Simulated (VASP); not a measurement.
# ScPb (P1) in VASP: single point with r2SCAN

Aim: the single point of ScPb with r2SCAN.

Program: VASP 6.6.1. These are calculated values, not measurements. Logs are shortened: lines on timing, memory, paths and dates and some standing lists are left out, and cuts for length are marked.

## (1) The cell of the first run

The typed cell holds 2 atoms: a = 3.729 Å, b = 3.761 Å, c = 3.695 Å, α = 87.67°, β = 90.83°, γ = 90.19°.

## (2) Single point, r2SCAN

Input file POSCAR:

```
ScPb
1.0
    3.7293581700     -0.0059775900     -0.0269602300
   -0.0059775900      3.7597598300      0.0758467100
   -0.0269602300      0.0758467100      3.6936964700
Sc Pb
1 1
Direct
    0.5050150000      0.5075130000      0.5387220000
    0.0034140000      0.0383900000      0.9520610000
```

Input file INCAR.step1:

```
ALGO = Normal
EDIFF = 1E-5
ENCUT = 550
GGA = PE
GGA_COMPAT = F
ISMEAR = 1
LASPH = T
LCHARG = F
LREAL = F
LWAVE = T
NBANDS = 20
NELM = 120
PREC = Accurate
SIGMA = 0.2121
```

Input file INCAR.step2:

```
ALGO = Normal
EDIFF = 1E-6
ENCUT = 550
GGA_COMPAT = F
ISIF = 2
ISMEAR = 1
ISTART = 1
LASPH = T
LCHARG = F
LMIXTAU = T
LREAL = F
LWAVE = F
METAGGA = R2SCAN
NBANDS = 20
NELM = 120
PREC = Accurate
SIGMA = 0.2121
```

Input file KPOINTS:

```
Automatic mesh
0
Gamma
  5 5 5
  0.5 0 0
```

Potentials or basis: VASP PAW PBE potentials, release 64 (Sc_sv, Pb_d).

The run is started by

```
cat potpaw_PBE.64/Sc_sv/POTCAR potpaw_PBE.64/Pb_d/POTCAR > POTCAR
cp INCAR.step1 INCAR
mpirun -np 1 vasp_std > vasp.out
cp INCAR.step2 INCAR
mpirun -np 1 vasp_std > vasp.out
```

OUTCAR:

```text
EDIFF = 1E-6
   ENCUT = 550
   ISIF = 2
   ISMEAR = 1
   ISTART = 1
   LASPH = T
   LREAL = F
   METAGGA = R2SCAN
   NELM = 120
   PREC = Accurate

 ion  position               nearest neighbor table
   1  0.505  0.508  0.539-   2 2.94   2 2.96   2 3.15   2 3.19   2 3.39   2 3.42   2 3.43   2 3.45

   2  0.003  0.038  0.952-   1 2.94   1 2.96   1 3.15   1 3.19   1 3.39   1 3.42   1 3.43   1 3.45

  LATTYP: Found a triclinic cell.
 ALAT       =     3.6945734788
 B/A-ratio  =     1.4312106909
 C/A-ratio  =     3.0242944020
 COS(alpha) =     0.0015959053
 COS(beta)  =     0.6652917807
 COS(gamma) =     0.7089764599

  Lattice vectors:

 A1 = (   0.0269602300,  -0.0758467100,  -3.6936964700)
 A2 = (   3.7563184000,  -0.0818243000,  -3.7206567000)
 A3 = (  -7.3988182900,  -3.8994980700,  -7.4093191900)

Analysis of symmetry for initial positions (statically):
=====================================================================
 Subroutine PRICEL returns:
 Original cell was already a primitive cell.

 Routine SETGRP: Setting up the symmetry group for a
 triclinic supercell.

 Subroutine GETGRP returns: Found  1 space group operations
 (whereof  1 operations were pure point group operations)
 out of a pool of  2 trial point group operations.

The static configuration has the point symmetry C_1 .

Analysis of symmetry for dynamics (positions and initial velocities):
=====================================================================
 Subroutine PRICEL returns:
 Original cell was already a primitive cell.

 Routine SETGRP: Setting up the symmetry group for a
 triclinic supercell.

 Subroutine GETGRP returns: Found  1 space group operations
 (whereof  1 operations were pure point group operations)
 out of a pool of  2 trial point group operations.

The dynamic configuration has the point symmetry C_1 .

 Subroutine INISYM returns: Found  1 space group operations
 (whereof  1 operations are pure point group operations),
 and found     1 'primitive' translations

----------------------------------------------------------------------------------------

                                     Primitive cell

  volume of cell :      51.7668

  direct lattice vectors                    reciprocal lattice vectors
     3.729358170 -0.005977590 -0.026960230     0.268157367  0.000387015  0.001949329
    -0.005977590  3.759759830  0.075846710     0.000387015  0.266085217 -0.005460994
    -0.026960230  0.075846710  3.693696470     0.001949329 -0.005460994  0.270857869

  length of vectors
     3.729460409  3.760529542  3.694573479     0.268164731  0.266141532  0.270919928

  position of ions in fractional coordinates (direct lattice)
     0.505015000  0.507513000  0.538722000
     0.003414000  0.038390000  0.952061000

  ion indices of the primitive-cell ions
   primitive index   ion index
                 1           1
                 2           2

----------------------------------------------------------------------------------------

 KPOINTS: Automatic mesh

Automatic generation of k-mesh.
 Grid dimensions read from file:
 generate k-points for:    5    5    5

 Generating k-lattice:

  Cartesian coordinates                     Fractional coordinates (reciprocal lattice)
     0.053631473  0.000077403  0.000389866     0.200000000 -0.000000000  0.000000000
     0.000077403  0.053217043 -0.001092199     0.000000000  0.200000000 -0.000000000
     0.000389866 -0.001092199  0.054171574     0.000000000 -0.000000000  0.200000000

  Length of vectors
     0.053632946  0.053228306  0.054183986

  Shift w.r.t. Gamma in fractional coordinates (k-lattice)
     0.500000000  0.000000000  0.000000000

 Subroutine IBZKPT returns following result:
 ===========================================

 Found     63 irreducible k-points:

 Following reciprocal coordinates:
            Coordinates               Weight
  0.100000 -0.000000  0.000000      2.000000
  0.300000 -0.000000  0.000000      2.000000
  0.500000  0.000000  0.000000      1.000000
  0.100000  0.200000  0.000000      2.000000
  0.300000  0.200000 -0.000000      2.000000
  0.500000  0.200000  0.000000      2.000000
[... 16 lines left out ...]
 -0.100000  0.200000  0.200000      2.000000
  0.100000  0.400000  0.200000      2.000000
 [... further k-points ...]
   k-points           NKPTS =     63   k-points in BZ     NKDIM =     63   number of bands    NBANDS=     20
   number of dos      NEDOS =    301   number of ions     NIONS =      2
   total plane-waves  NPLWV =  25200
   dimension x,y,z NGX =    30 NGY =   30 NGZ =   28
   dimension x,y,z NGXF=    60 NGYF=   60 NGZF=   56
   ions per type =               1   1
   NGX,Y,Z   is equivalent  to a cutoff of  13.37, 13.26, 12.60 a.u.
   NGXF,Y,Z  is equivalent  to a cutoff of  26.75, 26.52, 25.20 a.u.
 SYSTEM =  unknown system
   PREC   = accura    normal or accurate (medium, high low for compatibility)
   ISTART =      1    job   : 0-new  1-cont  2-samecut
   ICHARG =      0    charge: 1-file 2-atom 10-const
   ISPIN  =      1    spin polarized calculation?
   LNONCOLLINEAR =      F non collinear calculations
   LSORBIT =      F    spin-orbit coupling
   LASPH  =      T    aspherical Exc in radial PAW
   ENCUT  =  550.0 eV  40.42 Ry    6.36 a.u.   7.13  7.19  7.06*2*pi/ulx,y,z
   NELM   =    120;   NELMIN=  2; NELMDL=  0     # of ELM steps
   EDIFF  = 0.1E-05   stopping-criterion for ELM
   LREAL  =      F    real-space projection
   EDIFFG = 0.1E-04   stopping-criterion for IOM
   NSW    =      0    number of steps for IOM
   IBRION =     -1    ionic relax: 0-MD 1-quasi-New 2-CG
   NFREE  =      0    steps in history (QN), initial steepest desc. (CG)
   ISIF   =      2    stress and relaxation
   ISYM   =      2    0-nonsym 1-usesym 2-fastsym
   POTIM  = 0.5000    time-step for ionic-motion
   TEBEG  =    0.0;   TEEND  =   0.0 temperature during run
   PSTRESS=    0.0 pullay stress
   NELECT =      25.0000    total number of electrons
   NUPDOWN=      -1.0000    fix difference up-down
   EMIN   =  10.00;   EMAX   =-10.00  energy-range for DOS
   EFERMI =   0.00;   METHOD = LEGACY
   ISMEAR =     1;   SIGMA  =   0.21  broadening in eV -4-tet -1-fermi 0-gaus
   EFERMI_NEDOS =   21; number of points for ismear=-14 and -15
   IALGO  =     38    algorithm
   IMIX   =      4    mixing-type and parameters
     AMIX     =   0.40;   BMIX     =  1.00
     AMIX_MAG =   1.60;   BMIX_MAG =  1.00
  volume/ion in A,a.u.               =      25.88       174.67
  Fermi-wavevector in a.u.,A,eV,Ry     =   1.284412  2.427186 22.445717  1.649714
  Thomas-Fermi vector in A             =   2.416607
   LORBIT       =      0    0 simple, 1 ext, 2 COOP (PROOUT), +10 PAW based schemes
   METAGGA = R2SCAN    functional components
   LHFCALC =     F    Hartree Fock is set to
   AEXX    =    0.0000 exact exchange contribution
   IVDW    =     0    specifies the selected vdW correction
   LEPSILON=     F    determine dielectric tensor
   LRPA    =     F    only Hartree local field effects (RPA)
 non-spin polarized calculation
 Methfessel and Paxton  Order N= 1 SIGMA  =   0.21
  energy-cutoff  :      550.00
  volume of cell :       51.77
 maximum number of plane-waves:      1526
 NGX is ok and might be reduce to    30
   NGX = 15   NGY = 15   NGZ = 15

 number of electron      24.9999999 magnetization

 Free energy of the ion-electron system (eV)
  ---------------------------------------------------
  ext. energy  EPLUGINS =         0.00000000
  ---------------------------------------------------
  free energy    TOTEN  =       -68.15138420 eV

  energy without entropy =      -68.14970864  energy(sigma->0) =      -68.15082568

 E-fermi :   6.5241     XC(G=0): -11.1110

 val. band max:        6.5193478118   @ k =   0.1000   0.4000   0.0000
 cond. band min:       6.5302724981   @ k =   0.1000  -0.0000   0.4000
 fundamental gap:      0.0109246863
 Fermi energy:         6.5241297687

 k-point     1 :       0.1000   -0.0000    0.0000
  band No.  band energies     occupation
      1     -46.0094      2.00000
      2     -23.6665      2.00000
      3     -23.6412      2.00000
      4     -23.6353      2.00000
      5     -10.9309      2.00000
      6     -10.9166      2.00000
[... 12 lines left out ...]
     19      11.2951      0.00000
     20      14.7699      0.00000

 k-point     2 :       0.3000   -0.0000    0.0000
  band No.  band energies     occupation
      1     -46.0073      2.00000
      2     -23.6751      2.00000
      3     -23.6636      2.00000
      4     -23.6353      2.00000
      5     -10.9229      2.00000
      6     -10.8383      2.00000
[... 12 lines left out ...]
     19      12.3694      0.00000
     20      14.2920      0.00000

 k-point     3 :       0.5000    0.0000    0.0000
  band No.  band energies     occupation
      1     -46.0060      2.00000
      2     -23.6968      2.00000
      3     -23.6626      2.00000
      4     -23.6337      2.00000
      5     -10.9189      2.00000
      6     -10.8519      2.00000
[... 12 lines left out ...]
     19      13.2078      0.00000
     20      14.5842      0.00000

 k-point     4 :       0.1000    0.2000    0.0000
  band No.  band energies     occupation
      1     -46.0083      2.00000
      2     -23.6817      2.00000
      3     -23.6430      2.00000
      4     -23.6357      2.00000
      5     -10.9234      2.00000
      6     -10.8655      2.00000
[... 12 lines left out ...]
     19      12.8304      0.00000
     20      15.0954      0.00000

 k-point     5 :       0.3000    0.2000   -0.0000
  band No.  band energies     occupation
      1     -46.0062      2.00000
      2     -23.6801      2.00000
      3     -23.6700      2.00000
      4     -23.6389      2.00000
      5     -10.8933      2.00000
      6     -10.8595      2.00000
[... 12 lines left out ...]
     19      13.5556      0.00000
     20      13.9902      0.00000

 k-point     6 :       0.5000    0.2000    0.0000
  band No.  band energies     occupation
      1     -46.0048      2.00000
      2     -23.6938      2.00000
      3     -23.6756      2.00000
      4     -23.6371      2.00000
      5     -10.8873      2.00000
      6     -10.8778      2.00000
[... 12 lines left out ...]
     19      12.0321      0.00000
     20      14.6716      0.00000

 k-point     7 :      -0.3000    0.2000   -0.0000
  band No.  band energies     occupation
      1     -46.0062      2.00000
      2     -23.6785      2.00000
      3     -23.6716      2.00000
      4     -23.6389      2.00000
      5     -10.8931      2.00000
      6     -10.8594      2.00000
[... 12 lines left out ...]
     19      13.5331      0.00000
     20      13.9737      0.00000
[... 277 lines left out ...]
 k-point    20 :       0.3000    0.2000    0.2000
  band No.  band energies     occupation
      1     -46.0047      2.00000
      2     -23.6818      2.00000
      3     -23.6700      2.00000
      4     -23.6547      2.00000
      5     -10.8577      2.00000
      6     -10.8423      2.00000
[... 12 lines left out ...]
     19      13.6113      0.00000
     20      14.7335      0.00000

 k-point    21 :       0.5000    0.2000    0.2000
  band No.  band energies     occupation
      1     -46.0034      2.00000
      2     -23.6911      2.00000
      3     -23.6794      2.00000
      4     -23.6530      2.00000
      5     -10.8740      2.00000
      6     -10.8627      2.00000
[... 12 lines left out ...]
     19      12.4414      0.00000
     20      13.2225      0.00000

 k-point    22 :      -0.3000    0.2000    0.2000
  band No.  band energies     occupation
      1     -46.0047      2.00000
      2     -23.6816      2.00000
      3     -23.6692      2.00000
      4     -23.6554      2.00000
      5     -10.8574      2.00000
      6     -10.8420      2.00000
[... 12 lines left out ...]
     19      13.5164      0.00000
     20      14.6307      0.00000

 k-point    23 :      -0.1000    0.2000    0.2000
  band No.  band energies     occupation
      1     -46.0068      2.00000
      2     -23.6838      2.00000
      3     -23.6598      2.00000
      4     -23.6345      2.00000
      5     -10.8845      2.00000
      6     -10.8390      2.00000
[... 12 lines left out ...]
     19      14.2211      0.00000
     20      14.9815      0.00000

 k-point    24 :       0.1000    0.4000    0.2000
  band No.  band energies     occupation
      1     -46.0049      2.00000
      2     -23.7088      2.00000
      3     -23.6633      2.00000
      4     -23.6320      2.00000
      5     -10.8756      2.00000
      6     -10.8576      2.00000
[... 12 lines left out ...]
     19      12.3769      0.00000
     20      14.7153      0.00000

 [... further k-points ...]

------------------------ aborting loop because EDIFF is reached ----------------------------------------

  FORCE on cell =-STRESS in cart. coord.  units (eV):
  Direction    XX          YY          ZZ          XY          YZ          ZX
  --------------------------------------------------------------------------------------
  -------------------------------------------------------------------------------------
  Total       -0.0123793     -0.2407070     -0.5181062     -0.1519469      0.0544833     -0.0940901
  in kB       -0.3831374     -7.4498516    -16.0353236     -4.7027390      1.6862505     -2.9120760
  external PRESSURE =      -7.9561042 kB  Pullay stress =       0.0000000 kB

 VOLUME and BASIS-vectors are now :
 -----------------------------------------------------------------------------
  energy-cutoff  :      550.00
  volume of cell :       51.77
      direct lattice vectors                 reciprocal lattice vectors
     3.729358170 -0.005977590 -0.026960230     0.268157367  0.000387015  0.001949329
    -0.005977590  3.759759830  0.075846710     0.000387015  0.266085217 -0.005460994
    -0.026960230  0.075846710  3.693696470     0.001949329 -0.005460994  0.270857869

 POSITION                                       TOTAL-FORCE (eV/Angst)
 -----------------------------------------------------------------------------------
      1.86582      1.94597      2.01475        -0.058826      0.458126     -0.788680
     -0.01317      0.21653      3.51944         0.058826     -0.458126      0.788680
 -----------------------------------------------------------------------------------
    total drift:                               -0.000143     -0.000512      0.001050

  FREE ENERGIE OF THE ION-ELECTRON SYSTEM (eV)
  ---------------------------------------------------
  free  energy   TOTEN  =       -68.1513841978 eV

  energy  without entropy=      -68.1497086359  energy(sigma->0) =      -68.15082568
```

It took 4.5 min on 1 thread of Intel Xeon 8481C, shared host; peak memory 0.22 GiB.

Results:

```yaml
Free_energy: -68.1514 eV
Pressure: -0.8 GPa
Largest_force: 0.914 eV/Å
Band_gap_on_the_k_mesh: zero (an odd number of electrons rules out a gap without spin polarisation)
```

Forces on the atoms (eV/Å):
```
Sc  -0.059  0.458 -0.789
Pb   0.059 -0.458  0.789
```

Caveat: the PAW data sets were made with another functional, which shifts forces and pressure a little; spin-orbit coupling is left out, which moves the levels of the heavy elements.
